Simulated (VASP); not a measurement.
# SiNi: structure and properties in VASP, part 4 of 5

Aim: relax SiNi with r2SCAN, compute its properties on that cell and hold them against experiment. The start is a cell from a database of measured crystal structures.

VASP 6.6.1; r2SCAN, spin-polarised from a ferromagnetic start; plane waves and PAW (Si, Ni).

So far. Step 3 (Second relaxation): It ends with a largest force of 0.007 eV/Å and a pressure of 0.00 GPa. The volume moved by only 0.04 %, so the volume is settled. Step 4 (Density, ELF and potential (r2SCAN)): In this run the pressure is -0.04 GPa, small enough to go on. The relaxed cell has a, b, c = 5.096, 3.340, 5.583 Å (conventional setting).

## (5) Band structure (r2SCAN)

Levels along the symmetry lines show where the bands peak and cross; KPOINTS_OPT computes them in the converged potential.

INCAR reads:

```
SYSTEM = SiNi
PREC = Accurate
ENCUT = 400
EDIFF = 1E-06
NELM = 100
ISMEAR = 0
SIGMA = 0.05
LREAL = .FALSE.
ALGO = Normal
METAGGA = R2SCAN
LASPH = .TRUE.
NBANDS = 55
ISPIN = 2
MAGMOM = 0 0 0 0 1 1 1 1
LMAXMIX = 4
LORBIT = 11
LWAVE = .FALSE.
LCHARG = .FALSE.
KPAR = 4
```

POSCAR reads:

```
SiNi
1.0
    5.0958065375      0.0000000000      0.0000000000
    0.0000000000      3.3403347885      0.0000000000
    0.0000000000      0.0000000000      5.5828868782
Si Ni
4 4
Direct
    0.3210913218      0.7500000000      0.0830376570
    0.1789086782      0.2500000000      0.5830376570
    0.8210913218      0.7500000000      0.4169623430
    0.6789086782      0.2500000000      0.9169623430
    0.0077000757      0.2500000000      0.1892596210
    0.4922999243      0.7500000000      0.6892596210
    0.5077000757      0.2500000000      0.3107403790
    0.9922999243      0.7500000000      0.8107403790
```

KPOINTS reads:

```
Automatic mesh
0
Gamma
5 7 4
0 0 0
```

KPOINTS_OPT reads:

```
Line mode
12
Line-mode
Reciprocal
  0.00000000   0.00000000   0.00000000 GAMMA
  0.00000000  -0.50000000   0.00000000 X

  0.00000000  -0.50000000   0.00000000 X
 -0.50000000  -0.50000000   0.00000000 S

 -0.50000000  -0.50000000   0.00000000 S
 -0.50000000   0.00000000   0.00000000 Y

 -0.50000000   0.00000000   0.00000000 Y
  0.00000000   0.00000000   0.00000000 GAMMA

  0.00000000   0.00000000   0.00000000 GAMMA
  0.00000000   0.00000000  -0.50000000 Z

  0.00000000   0.00000000  -0.50000000 Z
  0.00000000  -0.50000000  -0.50000000 U

  0.00000000  -0.50000000  -0.50000000 U
 -0.50000000  -0.50000000  -0.50000000 R

 -0.50000000  -0.50000000  -0.50000000 R
 -0.50000000   0.00000000  -0.50000000 T

 -0.50000000   0.00000000  -0.50000000 T
  0.00000000   0.00000000  -0.50000000 Z

 -0.50000000   0.00000000   0.00000000 Y
 -0.50000000   0.00000000  -0.50000000 T

  0.00000000  -0.50000000  -0.50000000 U
  0.00000000  -0.50000000   0.00000000 X

 -0.50000000  -0.50000000   0.00000000 S
 -0.50000000  -0.50000000  -0.50000000 R
```

PAW data sets: Si and Ni (PBE family, release 64).

Run with:

```bash
$ mpirun -np 4 vasp_std
```

The log of the run:

```text
[... set-up lines as in an earlier step ...]
 entering main loop
       N       E                     dE             d eps       ncg     rms          rms(c)
DAV:   1     0.312101160230E+03    0.31210E+03   -0.18995E+04  7920   0.103E+03
DAV:   2    -0.602249103381E+02   -0.37233E+03   -0.33886E+03  7928   0.262E+02
DAV:   3    -0.983957487817E+02   -0.38171E+02   -0.35625E+02  8804   0.909E+01
DAV:   4    -0.994794295700E+02   -0.10837E+01   -0.10780E+01  9307   0.159E+01
DAV:   5    -0.995047615897E+02   -0.25332E-01   -0.25327E-01  9865   0.212E+00    0.294E+01
DAV:   6    -0.101713373259E+03   -0.22086E+01   -0.63608E+01  9338   0.119E+02    0.362E+01
DAV:   7    -0.865940894307E+02    0.15119E+02   -0.22479E+01  9677   0.697E+01    0.664E+00
DAV:   8    -0.867511047146E+02   -0.15702E+00   -0.19267E+00 11057   0.138E+01    0.485E+00
DAV:   9    -0.867043768481E+02    0.46728E-01   -0.34214E-01 11017   0.540E+00    0.129E+00
DAV:  10    -0.867115818181E+02   -0.72050E-02   -0.23067E-02 11349   0.150E+00    0.598E-01
DAV:  11    -0.867126675916E+02   -0.10858E-02   -0.36841E-03 10006   0.401E-01    0.266E-01
DAV:  12    -0.867130810093E+02   -0.41342E-03   -0.81427E-04  9627   0.228E-01    0.144E-01
DAV:  13    -0.867131347433E+02   -0.53734E-04   -0.14587E-04 10167   0.868E-02    0.593E-02
DAV:  14    -0.867131479585E+02   -0.13215E-04   -0.24231E-05  9628   0.286E-02    0.130E-02
DAV:  15    -0.867131514247E+02   -0.34662E-05   -0.50853E-06  8997   0.126E-02    0.536E-03
DAV:  16    -0.867131521994E+02   -0.77470E-06   -0.73830E-07  5308   0.609E-03
   1 F= -.86713152E+02 E0= -.86712197E+02  d E =-.191020E-02  mag=    -0.0001
 Start KPOINTS_OPT (optional k-point list driver)
k-point batch [1-36\144]
       N       E                     dE             ncg
DAV:   1     0.273564326144E+05   -0.18190E+05     7936
DAV:   2     0.141801146144E+05   -0.13176E+05     7936
DAV:   3     0.128253114565E+05   -0.13548E+04     8923
DAV:   4     0.127887741867E+05   -0.36537E+02     9237
DAV:   5     0.127878138887E+05   -0.96030E+00    11348
DAV:   6     0.127878062205E+05   -0.76682E-02     9622
DAV:   7     0.127878058693E+05   -0.35125E-03    11603
DAV:   8     0.127878058674E+05   -0.18518E-05     7319
DAV:   9     0.127878058672E+05   -0.22585E-06     5776
[...]
k-point batch [109-144\144]
       N       E                     dE             ncg
DAV:   1     0.274743238330E+05   -0.25868E+05     7935
DAV:   2     0.142414998244E+05   -0.13233E+05     7944
DAV:   3     0.128737441147E+05   -0.13678E+04     9013
DAV:   4     0.128371331936E+05   -0.36611E+02     9275
DAV:   5     0.128361654320E+05   -0.96776E+00    11672
DAV:   6     0.128361586515E+05   -0.67806E-02     9374
DAV:   7     0.128361583161E+05   -0.33539E-03    11907
DAV:   8     0.128361583143E+05   -0.17921E-05     6989
DAV:   9     0.128361583141E+05   -0.22087E-06     5963
```

Elapsed: 5.8 min, on 4 MPI ranks of Intel Xeon Platinum 8559C (Emerald Rapids), shared host; peak memory 1.8 GiB; 23 min of CPU time.

OUTCAR, selected parts (step 5):

```text
   k-points           NKPTS =     36   k-points in BZ     NKDIM =     36   number of bands    NBANDS=     55

   NELECT =      56.0000    total number of electrons

 E-fermi :  10.5858

 spin component 1
 k-point     1 :       0.0000    0.0000    0.0000
  band No.  band energies     occupation
    ...
     24       8.5442      1.00000
     25       8.5596      1.00000
     26       9.3741      1.00000
     27       9.3801      1.00000
     28       9.5956      1.00000
     29      11.3062      0.00000
     30      12.0971      0.00000
     31      14.1492      0.00000
     32      14.7456      0.00000
     33      15.0755      0.00000
    ...

 k-point     2 :       0.2000    0.0000    0.0000
  band No.  band energies     occupation
    ...
     24       8.5023      1.00000
     25       8.5484      1.00000
     26       9.0742      1.00000
     27       9.8347      1.00000
     28       9.9495      1.00000
     29      12.4332      0.00000
     30      12.5578      0.00000
     31      13.6835      0.00000
     32      14.9995      0.00000
     33      15.0511      0.00000
    ...

  Total       -0.0555523      0.0155144     -0.0797935      0.0000000      0.0000000      0.0000000
  in kB       -0.9365937      0.2615669     -1.3452912      0.0000000      0.0000000      0.0000000
  external PRESSURE =      -0.6734394 kB  Pullay stress =       0.0000000 kB

 POSITION                                       TOTAL-FORCE (eV/Angst)
 -----------------------------------------------------------------------------------
      1.63622      2.50525      0.46359         0.006331     -0.000000      0.002349
      0.91168      0.83508      3.25503        -0.006331     -0.000000      0.002349
      4.18412      2.50525      2.32785         0.006331     -0.000000     -0.002349
      3.45959      0.83508      5.11930        -0.006331     -0.000000     -0.002349
      0.03924      0.83508      1.05662         0.002403     -0.000000     -0.003046
      2.50867      2.50525      3.84806        -0.002403      0.000000     -0.003046
      2.58714      0.83508      1.73483         0.002403     -0.000000      0.003046
      5.05657      2.50525      4.52627        -0.002403      0.000000      0.003046
 -----------------------------------------------------------------------------------
    total drift:                                0.000000      0.000000     -0.000000

  FREE ENERGIE OF THE ION-ELECTRON SYSTEM (eV)
  ---------------------------------------------------
  free  energy   TOTEN  =       -86.7131521994 eV

  energy  without entropy=      -86.7112420019  energy(sigma->0) =      -86.71219710

 magnetization (x)
# of ion       s       p       d       tot
------------------------------------------
    1        0.000   0.000   0.000   0.000
    2        0.000   0.000   0.000   0.000
    3        0.000   0.000   0.000   0.000
    4        0.000   0.000   0.000   0.000
    5       -0.000  -0.000  -0.000  -0.000
    6       -0.000  -0.000  -0.000  -0.000
    7       -0.000  -0.000  -0.000  -0.000
    8       -0.000  -0.000  -0.000  -0.000
--------------------------------------------------
tot          0.000   0.000  -0.000  -0.000

[... 8 parts as in an earlier step ...]

[... 13 further parts left out ...]
```

Numbers from this step:

| Item | Value |
| --- | --- |
| bands | 55 |
| pressure | -0.06734 GPa |

Both spin channels agree. The electronic bands at the labelled points (eV, zero at the Fermi level; # counts the bands kept):

```tsv
point	#24	#25	#26	#27	#28	#29	#30	#31
Γ	-2.03	-1.21	-1.21	-0.99	0.72	1.51	3.56	4.16
0.45 of the way	-1.91	-1.27	-1.10	-0.80	0.51	0.81	1.56	1.89
X	-2.04	-2.04	-1.52	-1.52	-0.58	-0.58	2.14	2.14
0.55 of the way	-1.95	-1.95	-1.79	-1.79	0.17	0.17	1.11	1.11
S	-1.79	-1.79	-1.79	-1.79	0.55	0.55	0.55	0.55
0.55 of the way	-1.63	-1.63	-0.84	-0.84	1.56	1.56	2.39	2.39
Y	-1.98	-1.98	1.17	1.17	1.20	1.20	4.20	4.20
0.45 of the way	-2.04	-1.66	-0.48	-0.26	2.23	2.59	2.70	4.33
Γ	-2.03	-1.21	-1.21	-0.99	0.72	1.51	3.56	4.16
0.45 of the way	-1.66	-1.49	-0.95	-0.50	1.00	2.17	2.65	3.78
Z	-1.56	-1.56	-0.25	-0.25	0.99	0.99	3.63	3.63
0.45 of the way	-1.60	-1.60	-0.88	-0.88	0.36	0.36	2.81	2.81
U	-2.11	-2.11	-1.80	-1.80	0.18	0.18	1.58	1.58
0.45 of the way	-2.11	-2.11	-1.96	-1.96	1.16	1.16	2.21	2.21
R	-2.02	-2.02	-2.02	-2.02	2.69	2.69	2.69	2.69
0.45 of the way	-1.38	-1.38	-0.63	-0.63	1.01	1.01	1.71	1.71
T	-1.09	-1.09	0.86	0.86	2.47	2.47	2.97	2.97
0.55 of the way	-1.26	-1.26	-0.14	-0.14	1.39	1.39	3.10	3.10
Z	-1.56	-1.56	-0.25	-0.25	0.99	0.99	3.63	3.63
jump to Y	-1.98	-1.98	1.17	1.17	1.20	1.20	4.20	4.20
0.55 of the way	-1.73	-1.73	1.18	1.18	1.69	1.69	3.46	3.46
T	-1.09	-1.09	0.86	0.86	2.47	2.47	2.97	2.97
jump to U	-2.11	-2.11	-1.80	-1.80	0.18	0.18	1.58	1.58
0.45 of the way	-2.09	-2.09	-1.74	-1.74	-0.20	-0.20	1.74	1.74
X	-2.04	-2.04	-1.52	-1.52	-0.58	-0.58	2.14	2.14
jump to S	-1.79	-1.79	-1.79	-1.79	0.55	0.55	0.55	0.55
```

Of the projections kept (Si, Ni), the largest for each band there; the rest of the weight can lie on other orbitals:

```tsv
point	#24	#25	#26	#27	#28	#29	#30	#31
Γ	Ni 0.88	Ni 0.51	Ni 0.90	Ni 0.93	Ni 0.86	Ni 0.74	Si 0.53	Ni 0.52
X	Ni 0.98	Ni 0.98	Ni 0.86	Ni 0.86	Ni 0.93	Ni 0.93	Ni 0.75	Ni 0.75
S	Ni 0.96	Ni 0.96	Ni 0.96	Ni 0.96	Ni 0.84	Ni 0.84	Ni 0.84	Ni 0.84
Y	Ni 1.00	Ni 1.00	Ni 0.63	Ni 0.63	Ni 0.68	Ni 0.68	Si 0.54	Si 0.54
Γ	Ni 0.88	Ni 0.51	Ni 0.90	Ni 0.93	Ni 0.86	Ni 0.74	Si 0.53	Ni 0.52
Z	Ni 0.86	Ni 0.86	Ni 0.86	Ni 0.86	Ni 0.65	Ni 0.65	Ni 0.53	Ni 0.53
```

There is no gap at this level.

Of the bands kept, 4 cross the Fermi level on this path.

## (6) Density of states (r2SCAN)

A density of states needs more k-points than a total energy; ISMEAR = -5 takes tetrahedra, and LORBIT projects the states on the PAW spheres. The mesh is finer than in the run before.

Changes to INCAR since step 5:

```diff
@@ -5,3 +5,3 @@
 NELM = 100
-ISMEAR = 0
+ISMEAR = -5
 SIGMA = 0.05
@@ -19 +19,2 @@
 KPAR = 4
+NEDOS = 2001
```

POSCAR is that of step 5.

KPOINTS reads:

```
Automatic mesh
0
Gamma
7 10 6
0 0 0
```

Run with:

```bash
$ mpirun -np 4 vasp_std
```

The log of the run:

```text
[... set-up lines as in an earlier step ...]
 entering main loop
       N       E                     dE             d eps       ncg     rms          rms(c)
DAV:   1     0.312768758176E+03    0.31277E+03   -0.19008E+04 21120   0.103E+03
DAV:   2    -0.603078210296E+02   -0.37308E+03   -0.33967E+03 21127   0.262E+02
DAV:   3    -0.984087826103E+02   -0.38101E+02   -0.35637E+02 23538   0.910E+01
DAV:   4    -0.994884305697E+02   -0.10796E+01   -0.10737E+01 24841   0.158E+01
DAV:   5    -0.995140517473E+02   -0.25621E-01   -0.25605E-01 26855   0.212E+00    0.294E+01
DAV:   6    -0.101664891451E+03   -0.21508E+01   -0.63469E+01 24984   0.119E+02    0.363E+01
DAV:   7    -0.865678733622E+02    0.15097E+02   -0.22706E+01 25816   0.697E+01    0.654E+00
DAV:   8    -0.867186486262E+02   -0.15078E+00   -0.19064E+00 29552   0.136E+01    0.481E+00
DAV:   9    -0.866739749795E+02    0.44674E-01   -0.35014E-01 29620   0.561E+00    0.122E+00
DAV:  10    -0.866835376659E+02   -0.95627E-02   -0.24898E-02 28921   0.155E+00    0.603E-01
DAV:  11    -0.866849067287E+02   -0.13691E-02   -0.33138E-03 28688   0.416E-01    0.272E-01
DAV:  12    -0.866852598873E+02   -0.35316E-03   -0.77191E-04 24657   0.204E-01    0.139E-01
DAV:  13    -0.866852944933E+02   -0.34606E-04   -0.12608E-04 27050   0.794E-02    0.664E-02
DAV:  14    -0.866852955746E+02   -0.10813E-05   -0.23118E-05 25831   0.285E-02    0.145E-02
DAV:  15    -0.866852966007E+02   -0.10261E-05   -0.50966E-06 24342   0.141E-02    0.492E-03
DAV:  16    -0.866852966991E+02   -0.98425E-07   -0.10223E-06 14817   0.596E-03
   1 F= -.86685297E+02 E0= -.86685297E+02  d E =0.000000E+00  mag=    -0.0002
 -----------------------------------------------------------------------------
|                                                                             |
|           W    W    AA    RRRRR   N    N  II  N    N   GGGG   !!!           |
|           W    W   A  A   R    R  NN   N  II  NN   N  G    G  !!!           |
|           W    W  A    A  R    R  N N  N  II  N N  N  G       !!!           |
|           W WW W  AAAAAA  RRRRR   N  N N  II  N  N N  G  GGG   !            |
|           WW  WW  A    A  R   R   N   NN  II  N   NN  G    G                |
|           W    W  A    A  R    R  N    N  II  N    N   GGGG   !!!           |
|                                                                             |
|     Tetrahedron method does not include variations of the Fermi             |
|     occupations, so forces and stress will be inaccurate. We suggest        |
|     using a different smearing scheme ISMEAR = 1 or 2 for metals in         |
|     relaxations.                                                            |
|                                                                             |
 -----------------------------------------------------------------------------
```

The job ended after 5.9 min (4 MPI ranks; peak memory 2.1 GiB; 23 min of CPU time).

From OUTCAR (step 6):

```text
   k-points           NKPTS =     96   k-points in BZ     NKDIM =     96   number of bands    NBANDS=     55

   NELECT =      56.0000    total number of electrons

 E-fermi :  10.6570

 spin component 1
 k-point     1 :       0.0000    0.0000    0.0000
  band No.  band energies     occupation
    ...
     24       8.5378      1.00000
     25       8.5569      1.00000
     26       9.3738      1.00000
     27       9.3745      1.00000
     28       9.5881      1.00000
     29      11.3016      0.00000
     30      12.0928      0.00000
     31      14.1469      0.00000
     32      14.7458      0.00000
     33      15.0735      0.00000
    ...

 k-point     2 :       0.1429    0.0000    0.0000
  band No.  band energies     occupation
    ...
     24       8.5185      1.00000
     25       8.5434      1.00000
     26       9.1907      1.00000
     27       9.6908      1.00000
     28       9.6958      1.00008
     29      11.9331      0.00000
     30      12.3470      0.00000
     31      13.9139      0.00000
     32      14.8805      0.00000
     33      15.0737      0.00000
    ...

  Total        0.2875116      0.1012905     -0.4443358      0.0000000      0.0000000      0.0000000
  in kB        4.8473478      1.7077240     -7.4913504      0.0000000      0.0000000      0.0000000
  external PRESSURE =      -0.3120929 kB  Pullay stress =       0.0000000 kB

 POSITION                                       TOTAL-FORCE (eV/Angst)
 -----------------------------------------------------------------------------------
      1.63622      2.50525      0.46359        -0.005382     -0.000000      0.003864
      0.91168      0.83508      3.25503         0.005382     -0.000000      0.003864
      4.18412      2.50525      2.32785        -0.005382      0.000000     -0.003864
      3.45959      0.83508      5.11930         0.005382     -0.000000     -0.003864
      0.03924      0.83508      1.05662         0.012920     -0.000000     -0.024626
      2.50867      2.50525      3.84806        -0.012920      0.000000     -0.024626
      2.58714      0.83508      1.73483         0.012920     -0.000000      0.024626
      5.05657      2.50525      4.52627        -0.012920      0.000000      0.024626
 -----------------------------------------------------------------------------------
    total drift:                                0.000000      0.000000     -0.000000

  FREE ENERGIE OF THE ION-ELECTRON SYSTEM (eV)
  ---------------------------------------------------
  free  energy   TOTEN  =       -86.6852966991 eV

  energy  without entropy=      -86.6852966991  energy(sigma->0) =      -86.68529670

[... 8 parts as in an earlier step ...]

[... 14 further parts left out ...]
```

With tetrahedra the forces and stress of a metal are not exact derivatives of the energy.

This step gave:

```
irreducible k-points   : 96
free energy (TOTEN)    : -86.6853 eV
Fermi energy           : 10.66 eV
pressure               : -0.03121 GPa
DOS at the Fermi level : 1.867 states/eV/cell
```

The density of states has structure finer than the step of the table below, so its rows give means over 0.5 eV, whole bins alone (the curve runs from -12.0 to 2.98 eV). Peaks (eV: height): total -3.88: 16.8, -3.31: 17.2, -3.10: 16.8, -2.24: 18.9; Ni d -3.31: 13.5, -3.10: 13.4, -2.53: 14.7, -2.24: 17.0; Si p -4.31: 1.10, -3.96: 1.01, -3.67: 0.968, -3.38: 0.818; Ni p -3.88: 0.65, -3.67: 0.595, -3.38: 0.777, -1.45: 0.680; Ni s -8.82: 0.323, -6.53: 0.519, -5.67: 0.342, -4.39: 0.340.

States under -12.0 eV and over 3.0 eV are left out; both spin channels agree and are summed. Density of states against energy, zero at the Fermi level; means over each step; values in states/eV/cell:

```tsv
energy (eV)	total	Ni d	Si p	Ni p	Ni s	Si s
-11.5	1.24	0.0248	0.0431	0.0888	0.171	0.390
-11.0	1.16	0.0353	0.0470	0.0919	0.135	0.363
-10.5	1.08	0.0461	0.0484	0.0940	0.105	0.341
-10.0	1.45	0.0738	0.0708	0.126	0.160	0.431
-9.5	1.20	0.0712	0.0633	0.102	0.158	0.333
-9.0	2.23	0.224	0.104	0.183	0.247	0.654
-8.5	2.82	0.374	0.109	0.243	0.228	0.886
-8.0	1.94	0.322	0.0571	0.190	0.0880	0.650
-7.5	0.0427	0.00871	0.00102	0.00393	9.8e-4	0.0148
-7.0	1.12	0.216	0.189	0.0765	0.155	0.0493
-6.5	3.49	0.826	0.571	0.228	0.408	0.159
-6.0	3.09	0.920	0.480	0.200	0.290	0.140
-5.5	3.82	1.46	0.551	0.214	0.307	0.130
-5.0	3.52	1.62	0.454	0.193	0.215	0.0912
-4.5	7.33	4.22	0.788	0.363	0.271	0.0804
-4.0	11.3	8.05	0.774	0.417	0.163	0.0536
-3.5	14.2	11.0	0.699	0.551	0.0913	0.0521
-3.0	14.0	11.3	0.516	0.478	0.0778	0.0355
-2.5	13.3	11.6	0.263	0.272	0.0872	0.0280
-2.0	10.4	8.82	0.269	0.358	0.0911	0.0553
-1.5	5.62	3.56	0.438	0.561	0.0742	0.0799
-1.0	2.26	1.41	0.195	0.204	0.0481	0.0406
-0.5	2.02	1.24	0.187	0.159	0.0442	0.0581
0.0	1.97	1.07	0.224	0.174	0.0410	0.0744
0.5	2.93	1.42	0.381	0.269	0.0765	0.136
1.0	2.63	1.15	0.372	0.242	0.0848	0.140
1.5	2.60	1.04	0.396	0.219	0.115	0.169
2.0	3.23	1.20	0.527	0.260	0.135	0.233
2.5	2.61	0.898	0.452	0.197	0.136	0.170
```

The finer mesh and the other smearing move the Fermi level by +0.07 eV from the 5×7×4 run, one measure of the sampling error in the zero of the bands above. Of the states within 0.3 eV of the Fermi level, the largest shares in the PAW spheres are Ni d 54 %, Si p 11 % and Ni p 9 %. The rest lies in smaller channels or between the spheres.

[end of part 4 of 5]

[Lines on the potential files, build, host, timing and source positions are cut from VASP's logs without a mark.]

[Logs are printed without paths, hosts, clocks, repeated set-up lines and the standing remarks that a program may print on its own settings, such as how far it seeks lower states.]

[Hosts, paths, dates, database ids (printed as entryN), source tags and the programs' standing remarks are cut or masked in the printed files.]

[A measured line is paired with the nearest computed mode of its activity, which favours agreement.]

[In band tables of VASP the shares of atoms and orbitals are scaled to a sum of 1 inside the atoms' spheres.]
